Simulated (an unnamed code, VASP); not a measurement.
# C7Cl (zigzag C ribbon N=7 Cl edges) in two plane-wave programs, part 3 of 3

One calculation is typed for both programs; each brings its own data sets. How far apart do they land? Of the first pair: The structure shown is the start of the unnamed-code relaxation below; VASP solves that cell, so the two are compared at the walk's first step.

VASP 6.6.1 and the unnamed code.

So far. Step 4 (Comparison): The forces differ by 34 meV/Å r.m.s., which is 5.6 % of the r.m.s. force of 0.609 eV/Å (both taken over all components). Moments aren't recorded for both runs of this pair, so they may hold unlike magnetic states. Step 5 (unnamed code: relaxation, PBE): This is the run of step 2 again, met here at its other cell.

In doubt: warnings of the run leave room for a lower electronic state (unnamed code), so energies may not be the lowest and differences between runs may mislead.

## (6) VASP: single point, PBE, cell relaxed in part, pair 2

Level of this step: PBE, zero-moment start; plane waves and PAW (Cl, C) (VASP).

The same cell, functional, mesh and smearing now go to VASP, with its own data sets.

INCAR reads:

```
SYSTEM = C7Cl
PREC = Accurate
ENCUT = 600
EDIFF = 1E-06
NELM = 200
ISMEAR = -1
SIGMA = 0.05
LREAL = .FALSE.
ALGO = Normal
GGA = PE
NBANDS = 59
ISPIN = 2
MAGMOM = -0 0 -0 0 -0 0 -0 0 -0 0 -0 0 -0 0 -0 0
LORBIT = 11
LWAVE = .FALSE.
LCHARG = .FALSE.
ISIF = 2
LASPH = .TRUE.
GGA_COMPAT = .FALSE.
KPAR = 4
```

POSCAR reads:

```
C7Cl
1.0
   24.0500000000      0.0000000000      0.0000000000
    0.0000000000      7.0000000000      0.0000000000
    0.0000000000      0.0000000000      2.5086600711
Cl C
2 14
Direct
    0.1485365137      0.5000000000      1.0000000000
    0.8514634853      0.5000000000      0.5000000000
    0.2210752283      0.5000000000      1.0000000000
    0.3372438542      0.5000000000      1.0000000000
    0.3967464636      0.5000000000      1.0000000000
    0.5146295547      0.5000000000      1.0000000000
    0.5740330093      0.5000000000      1.0000000000
    0.6917467718      0.5000000000      1.0000000000
    0.7517390638      0.5000000000      1.0000000000
    0.2482609351      0.5000000000      0.5000000000
    0.3082532271      0.5000000000      0.5000000000
    0.4259669896      0.5000000000      0.5000000000
    0.4853704443      0.5000000000      0.5000000000
    0.6032535354      0.5000000000      0.5000000000
    0.6627561447      0.5000000000      0.5000000000
    0.7789247706      0.5000000000      0.5000000000
```

KPOINTS reads:

```
Automatic mesh
0
Gamma
1 1 33
0 0 0
```

PAW data sets: Cl and C (PBE family, release 64).

Command:

```sh
mpirun -np 4 vasp_std
```

Output:

```text
[... set-up lines as in an earlier step ...]
 entering main loop
       N       E                     dE             d eps       ncg     rms          rms(c)
DAV:   1     0.533305579385E+03    0.53331E+03   -0.30702E+04  4012   0.108E+03
DAV:   2    -0.638248226031E+02   -0.59713E+03   -0.55903E+03  5659   0.238E+02
DAV:   3    -0.138445872473E+03   -0.74621E+02   -0.73875E+02  5136   0.851E+01
DAV:   4    -0.140404625084E+03   -0.19588E+01   -0.19525E+01  5320   0.166E+01
[...]
DAV:  22    -0.130266721875E+03   -0.19778E-04   -0.14557E-06  3854   0.364E-03    0.208E-03
DAV:  23    -0.130266725079E+03   -0.32037E-05   -0.44680E-07  3559   0.238E-03    0.129E-03
DAV:  24    -0.130266725226E+03   -0.14739E-06   -0.17022E-07  3516   0.135E-03
   1 F= -.13026673E+03 E0= -.13025178E+03  d E =-.298942E-01  mag=    -0.0008
```

Hardware: 4 MPI ranks of AMD EPYC 9R45 (Zen 5), shared host.

Parts of OUTCAR (step 6):

```text
  Total       -0.3704713      0.1382514      0.2905761      0.0000000      0.0000000      0.0000000
  in kB       -1.4054332      0.5244755      1.1023400      0.0000000      0.0000000      0.0000000
  external PRESSURE =       0.0737941 kB  Pullay stress =       0.0000000 kB

 POSITION                                       TOTAL-FORCE (eV/Angst)
 -----------------------------------------------------------------------------------
      3.57230      3.50000      0.00000         0.114898      0.000000      0.000000
     20.47770      3.50000      1.25433        -0.114898      0.000000      0.000000
      5.31686      3.50000      0.00000        -0.148994      0.000000      0.000000
      8.11071      3.50000      0.00000         0.003087      0.000000      0.000000
      9.54175      3.50000      0.00000        -0.004399      0.000000      0.000000
     12.37684      3.50000      0.00000        -0.003765      0.000000      0.000000
     13.80549      3.50000      0.00000         0.001747      0.000000      0.000000
     16.63651      3.50000      0.00000        -0.009071      0.000000      0.000000
     18.07932      3.50000      0.00000         0.006318      0.000000      0.000000
      5.97068      3.50000      1.25433        -0.006318      0.000000      0.000000
      7.41349      3.50000      1.25433         0.009071      0.000000      0.000000
     10.24451      3.50000      1.25433        -0.001747      0.000000      0.000000
     11.67316      3.50000      1.25433         0.003765      0.000000      0.000000
     14.50825      3.50000      1.25433         0.004399      0.000000      0.000000
     15.93929      3.50000      1.25433        -0.003087      0.000000      0.000000
     18.73314      3.50000      1.25433         0.148994      0.000000      0.000000
 -----------------------------------------------------------------------------------
    total drift:                                0.000064      0.000000     -0.000000

  FREE ENERGIE OF THE ION-ELECTRON SYSTEM (eV)
  ---------------------------------------------------
  free  energy   TOTEN  =      -130.2667252260 eV

  energy  without entropy=     -130.2368310392  energy(sigma->0) =     -130.25177813

 magnetization (x)
# of ion       s       p       d       tot
------------------------------------------
    1       -0.000  -0.000   0.000  -0.000
    2       -0.000  -0.000   0.000  -0.000
    3       -0.000  -0.000   0.000  -0.001
    4        0.000   0.000   0.000   0.000
    5       -0.000  -0.000   0.000  -0.000
    6       -0.000  -0.000   0.000  -0.000
    7        0.000   0.000   0.000   0.000
    8       -0.000  -0.000   0.000  -0.000
    9        0.000   0.000   0.000   0.000
   10        0.000   0.000   0.000   0.000
   11       -0.000  -0.000   0.000  -0.000
   12        0.000   0.000   0.000   0.000
   13       -0.000  -0.000   0.000  -0.000
[...]
--------------------------------------------------
tot         -0.000  -0.001   0.000  -0.001

[... 1 part as in an earlier step ...]

[... 2 further parts left out ...]
[key lines of the parts left out:]
E-fermi :  -0.6243
```

## (7) Differences

What differs besides the data sets and the points named for the pairs above, as far as they apply: the cutoff is 420 eV in the unnamed code and 600 eV in VASP; the unnamed code's pressure holds a Pulay correction, VASP's none. Total energies have different zeros and are not compared.

Compared:

```
      quantity  unnamed  VASP  difference
pressure (GPa)    0.05  0.01       +0.05
```

Forces on 7 of the 16 atoms, those with the largest forces and the largest differences (eV/Å; atoms numbered as in POSCAR):

```
atom       unnamed x, y, z          VASP x, y, z
 Cl1  -0.002, 0.000, 0.000   0.115, 0.000, 0.000
 Cl2   0.002, 0.000, 0.000  -0.115, 0.000, 0.000
  C3   0.005, 0.000, 0.000  -0.149, 0.000, 0.000
  C8  -0.006, 0.000, 0.000  -0.009, 0.000, 0.000
 C11   0.006, 0.000, 0.000   0.009, 0.000, 0.000
 C14   0.008, 0.000, 0.000   0.004, 0.000, 0.000
 C16  -0.005, 0.000, 0.000   0.149, 0.000, 0.000
```

The forces differ by 40 meV/Å r.m.s., where the r.m.s. force is 0.003 eV/Å in the unnamed code and 0.038 eV/Å in VASP: the atoms lie near their places of rest in the unnamed code, so a percentage would say little (all taken over all components).

## (8) Outcome

- r.m.s. force difference (single point, PBE, start cell, pair 1): 5.6 % of the r.m.s. force
- r.m.s. force difference (single point, PBE, cell relaxed in part, pair 2): 40 meV/Å

What this shows: The r.m.s. force difference is 40 meV/Å (single point, PBE, cell relaxed in part, pair 2), beyond the 12 meV/Å picked in this series as the mark of a large difference. What causes the difference of the single point, PBE, start cell, pair 1 pair stays open here. What causes the difference of the single point, PBE, cell relaxed in part, pair 2 pair stays open here. Such differences can come from data sets, numerical settings and the points named under the comparisons, not from the functional's error against experiment.

[Lines on the potential files, build, host, timing and source positions are cut from VASP's logs without a mark.]

[Logs are printed without paths, hosts, clocks, repeated set-up lines and the standing remarks that a program may print on its own settings, such as how far it seeks lower states.]

[Hosts, paths, dates, database ids (printed as entryN), source tags and the programs' standing remarks are cut or masked in the printed files.]

[VASP runs that did not converge can be left out without a line of their own.]
